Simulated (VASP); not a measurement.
Output of a VASP run:

**OUTCAR**
```
 ion  position               nearest neighbor table
   1  0.000  0.000  0.312-   9 1.99   9 1.99  10 2.13  10 2.13   3 2.83   2 2.87   2 2.87   2 2.87
                             2 2.87
   2  0.500  0.500  0.357-  10 2.03  10 2.03   9 2.13   9 2.13  12 2.21  12 2.21   1 2.87   1 2.87
                             1 2.87   1 2.87
   3  0.000  0.000  0.417-  11 2.12  11 2.12  12 2.12  12 2.12   9 2.15   9 2.15   1 2.83
   4  0.500  0.500  0.473-  14 2.12  14 2.12  12 2.12  12 2.12  11 2.12  11 2.12
   5  0.000  0.000  0.527-  11 2.12  11 2.12  13 2.12  13 2.12  14 2.12  14 2.12
   6  0.500  0.500  0.583-  14 2.12  14 2.12  13 2.12  13 2.12  16 2.15  16 2.15   8 2.83
   7  0.000  0.000  0.643-  15 2.03  15 2.03  16 2.13  16 2.13  13 2.21  13 2.21   8 2.87   8 2.87
                             8 2.87   8 2.87
   8  0.500  0.500  0.688-  16 1.99  16 1.99  15 2.13  15 2.13   6 2.83   7 2.87   7 2.87   7 2.87
                             7 2.87
   9  0.500  0.000  0.360-   1 1.99   1 1.99   2 2.13   2 2.13   3 2.15   3 2.15
  10  0.000  0.500  0.307-   2 2.03   2 2.03   1 2.13   1 2.13
  11  0.500  0.000  0.472-   5 2.12   5 2.12   3 2.12   3 2.12   4 2.12   4 2.12
  12  0.000  0.500  0.417-   4 2.12   4 2.12   3 2.12   3 2.12   2 2.21   2 2.21
  13  0.500  0.000  0.583-   5 2.12   5 2.12   6 2.12   6 2.12   7 2.21   7 2.21
  14  0.000  0.500  0.528-   4 2.12   4 2.12   6 2.12   6 2.12   5 2.12   5 2.12
  15  0.500  0.000  0.693-   7 2.03   7 2.03   8 2.13   8 2.13
  16  0.000  0.500  0.640-   8 1.99   8 1.99   7 2.13   7 2.13   6 2.15   6 2.15
  LATTYP: Found a simple orthorhombic cell.
 ALAT       =     3.0045972811
 B/A-ratio  =     1.4142134455
 C/A-ratio  =     9.0031132707
 Subroutine PRICEL returns:
 Original cell was already a primitive cell.
 Subroutine GETGRP returns: Found  8 space group operations
The static configuration has the point symmetry C_2v.
 The point group associated with its full space group is D_2h.
The dynamic configuration has the point symmetry C_2v.
 Subroutine INISYM returns: Found  8 space group operations
 Subroutine IBZKPT returns following result:
 Found     20 irreducible k-points:

 Following reciprocal coordinates:
            Coordinates               Weight
  0.000000  0.000000  0.000000      1.000000
  0.111111  0.000000  0.000000      2.000000
  0.222222  0.000000  0.000000      2.000000
  0.333333  0.000000  0.000000      2.000000
  0.444444  0.000000  0.000000      2.000000
  0.000000  0.142857  0.000000      2.000000
  0.111111  0.142857  0.000000      4.000000
  0.222222  0.142857  0.000000      4.000000
  0.333333  0.142857  0.000000      4.000000
  0.444444  0.142857  0.000000      4.000000
  0.000000  0.285714  0.000000      2.000000
  0.111111  0.285714  0.000000      4.000000
  0.222222  0.285714  0.000000      4.000000
  0.333333  0.285714  0.000000      4.000000
  0.444444  0.285714  0.000000      4.000000
  0.000000  0.428571  0.000000      2.000000
  0.111111  0.428571  0.000000      4.000000
  0.222222  0.428571  0.000000      4.000000
  0.333333  0.428571  0.000000      4.000000
  0.444444  0.428571  0.000000      4.000000
   k-points           NKPTS =     20   k-points in BZ     NKDIM =     20   number of bands    NBANDS=     81
   number of dos      NEDOS =    301   number of ions     NIONS =     16
   total plane-waves  NPLWV =  53760
   dimension x,y,z NGX =    16 NGY =   24 NGZ =  140
   dimension x,y,z NGXF=    32 NGYF=   48 NGZF=  280
   ions per type =               8   8
   PREC   = normal    normal or accurate (medium, high low for compatibility)
   ISTART =      1    job   : 0-new  1-cont  2-samecut
   ICHARG =      0    charge: 1-file 2-atom 10-const
   ISPIN  =      1    spin polarized calculation?
   LNONCOLLINEAR =      F non collinear calculations
   LSORBIT =      F    spin-orbit coupling
   INIWAV =      1    electr: 0-lowe 1-rand  2-diag
   ENCUT  =  450.0 eV  33.07 Ry    5.75 a.u.   5.20  7.35 46.79*2*pi/ulx,y,z
   NELM   =    100;   NELMIN=  4; NELMDL=  0     # of ELM steps
   EDIFF  = 0.1E-05   stopping-criterion for ELM
   LREAL  =      F    real-space projection
   NLSPLINE    = F    spline interpolate recip. space projectors
   LMAXMIX     =    4 max onsite mixed and CHGCAR
   VOSKOWN=      0    Vosko Wilk Nusair interpolation
   EDIFFG = 0.1E-04   stopping-criterion for IOM
   NSW    =      0    number of steps for IOM
   NBLOCK =      1;   KBLOCK =      1    inner block; outer block
...
```

File OSZICAR:
```
       N       E                     dE             d eps       ncg     rms          rms(c)
DAV:   1    -0.152887402748E+03   -0.15289E+03   -0.44131E-04  5248   0.129E-01    0.675E-02
DAV:   2    -0.152889498985E+03   -0.20962E-02   -0.12807E-02  4800   0.683E-01    0.341E-01
DAV:   3    -0.152887281611E+03    0.22174E-02   -0.86703E-03  4670   0.595E-01    0.164E-02
DAV:   4    -0.152887301988E+03   -0.20377E-04   -0.15031E-04  4302   0.516E-02    0.359E-03
DAV:   5    -0.152887303190E+03   -0.12021E-05   -0.67204E-06  3672   0.154E-02    0.258E-03
DAV:   6    -0.152887303263E+03   -0.72112E-07   -0.10334E-06  2608   0.894E-03
   1 F= -.15288730E+03 E0= -.15288770E+03  d E =0.118214E-02
```

### OUTCAR
```
------------------------ aborting loop because EDIFF is reached ----------------------------------------
  FORCE on cell =-STRESS in cart. coord.  units (eV):
  Direction    XX          YY          ZZ          XY          YZ          ZX
  --------------------------------------------------------------------------------------
  Total        4.5824227    -10.3712858     -1.7698248      0.0000000      0.0000000      0.0000000
  in kB       21.2588245    -48.1145800     -8.2105903      0.0000000      0.0000000      0.0000000
  external PRESSURE =     -11.6887819 kB  Pullay stress =       0.0000000 kB
  volume of cell :      345.36
      direct lattice vectors                 reciprocal lattice vectors
     3.004597281  0.000000000  0.000000000     0.332823306  0.000000000  0.000000000
     0.000000000  4.249141873  0.000000000     0.000000000  0.235341636  0.000000000
     0.000000000  0.000000000 27.050729654     0.000000000  0.000000000  0.036967580
 POSITION                                       TOTAL-FORCE (eV/Angst)
 -----------------------------------------------------------------------------------
      0.00000      0.00000      8.45057         0.000000      0.000000      0.023784
      1.50230      2.12457      9.66550         0.000000      0.000000     -0.010161
      0.00000      0.00000     11.28516         0.000000      0.000000      0.016406
      1.50230      2.12457     12.78463         0.000000      0.000000      0.025783
      0.00000      0.00000     14.26610         0.000000      0.000000     -0.025783
      1.50230      2.12457     15.76557         0.000000      0.000000     -0.016406
      0.00000      0.00000     17.38523         0.000000      0.000000      0.010161
      1.50230      2.12457     18.60016         0.000000      0.000000     -0.023784
      1.50230      0.00000      9.74811         0.000000      0.000000      0.009853
      0.00000      2.12457      8.29348         0.000000      0.000000      0.004487
      1.50230      0.00000     12.77640         0.000000      0.000000     -0.013780
      0.00000      2.12457     11.28502         0.000000      0.000000      0.002191
      1.50230      0.00000     15.76571         0.000000      0.000000     -0.002191
      0.00000      2.12457     14.27433         0.000000      0.000000      0.013780
      1.50230      0.00000     18.75725         0.000000      0.000000     -0.004487
      0.00000      2.12457     17.30262         0.000000      0.000000     -0.009853
 -----------------------------------------------------------------------------------
    total drift:                                0.000000      0.000000      0.000000
  FREE ENERGIE OF THE ION-ELECTRON SYSTEM (eV)
  ---------------------------------------------------
  free  energy   TOTEN  =      -152.8873032625 eV

  energy  without entropy=     -152.8884854028  energy(sigma->0) =     -152.88769731

 total charge

# of ion       s       p       d       tot
------------------------------------------
    1        2.186   6.179   2.047  10.412
    2        2.193   6.237   1.958  10.388
    3        2.179   6.220   1.976  10.375
    4        2.184   6.229   1.956  10.369
    5        2.184   6.229   1.956  10.369
    6        2.179   6.220   1.976  10.375
    7        2.193   6.237   1.958  10.388
    8        2.186   6.179   2.047  10.412
    9        1.260   2.502   0.000   3.762
   10        1.270   2.388   0.000   3.658
   11        1.252   2.492   0.000   3.744
   12        1.251   2.475   0.000   3.727
   13        1.251   2.475   0.000   3.727
   14        1.252   2.492   0.000   3.744
   15        1.270   2.388   0.000   3.658
   16        1.260   2.502   0.000   3.762
--------------------------------------------------
tot         27.549  69.446  15.874 112.869
```
(Selected blocks of OUTCAR.)

**POSCAR**
```
TiN(110) slab
1
    3.0045972811     0.0000000000     0.0000000000
    0.0000000000     4.2491418732     0.0000000000
    0.0000000000     0.0000000000    27.0507296545
Ti N
8 8
Direct
  0.0000000000   0.0000000000   0.3123971969
  0.5000000000   0.5000000000   0.3573102524
  0.0000000000   0.0000000000   0.4171849171
  0.5000000000   0.5000000000   0.4726167812
  0.0000000000   0.0000000000   0.5273832188
  0.5000000000   0.5000000000   0.5828150829
  0.0000000000   0.0000000000   0.6426897476
  0.5000000000   0.5000000000   0.6876028031
  0.5000000000   0.0000000000   0.3603640511
  0.0000000000   0.5000000000   0.3065898960
  0.5000000000   0.0000000000   0.4723127459
  0.0000000000   0.5000000000   0.4171800062
  0.5000000000   0.0000000000   0.5828199938
  0.0000000000   0.5000000000   0.5276872541
  0.5000000000   0.0000000000   0.6934101040
  0.0000000000   0.5000000000   0.6396359489
```

Write an INCAR and KPOINTS that could have produced this output.

Several could match; the one computed here: the input of the run itself, PBE GGA, plane waves, VASP's PBE PAW potentials (set 64).

File KPOINTS:
```
Automatic mesh
0
Gamma
9 7 1
0 0 0
```

### INCAR
```
! general
SYSTEM   =  TiN(110) slab
PREC     =  Normal
ENCUT    =  450
LREAL    =  F
LASPH    =  T

! electronic loop
EDIFF    =  1E-6
NELM     =  100
NELMIN   =  4
ALGO     =  Normal
LMAXMIX  =  4

! smearing
ISMEAR   =  1
SIGMA    =  0.1

! functional
GGA      =  PE

! output
LWAVE    =  F
LCHARG   =  F
LORBIT   =  11
LVHAR    =  T

! other
LDIPOL   =  T
IDIPOL   =  3
DIPOL    =  0.5 0.5 0.5
```

POTCAR, in this order: Ti_sv N (PBE.64 set). Program: vasp_std. Read from the step before: WAVECAR.

At this cut-off the stress carries a Pulay error, which pulls relaxed volumes low.

The cell is a thin slab with vacuum, built from TiN (rock salt): (110) face.
